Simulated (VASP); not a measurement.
Calculation: PBEsol GGA, VASP's PBE PAW potentials (set 64) (plane waves; VASP 6.6.1).

Gaps are without spin-orbit coupling.

```
Item                                                    Value
---------------------------------------------  --------------
volume per atom                                27.62 Å^3/atom
band gap (over mesh and band path)                    5.22 eV
smallest direct gap (over mesh and band path)         5.34 eV
Hill bulk modulus                                    38.3 GPa
Hill shear modulus                                   15.2 GPa
```

**Question.** Which relaxed crystal gives these values?
A) SrCl2, Fm-3m (225)
B) TlBr, Pm-3m (221)
C) GaP, F-43m (216)
D) N, P4_2/mnm (136)

**Answer.** A, SrCl2, Fm-3m (225)
